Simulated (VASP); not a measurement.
Data:

```
KLaS2
1.0
    2.12197     1.22512     7.23409
   -2.12197     1.22512     7.23409
    0.00000    -2.45024     7.23409
K La S
1 1 2
Cartesian
  0.00000   0.00000  10.85114
  0.00000   0.00000   0.00000
  0.00000   0.00000  15.98211
  0.00000   0.00000   5.72017
```

The numbers are results of PBEsol GGA, VASP's PBE PAW potentials (set 64) (plane waves; VASP), not measurements. Numerical set-up: 400 eV cut-off, 7×7×7 Γ-centred mesh, tetrahedra with Blöchl corrections, potentials K_sv La S.

The cores are frozen, which limits the accuracy of field gradients.

Task: Give the principal components of the electric field gradient (V/Å²) and the asymmetry η at each nucleus.

Result: 
```
atom    Vxx    Vyy    Vzz     η
----  -----  -----  -----  ----
K1      5.7    5.7  -11.4  0.00
La2   -31.1  -31.1   62.3  0.00
S3     -2.4   -2.4    4.9  0.00
S4     -2.4   -2.4    4.9  0.00
```

The structure comes from a computed database's KLaS2 entry (R-3m); how it stands against other phases isn't given here. It was relaxed first.
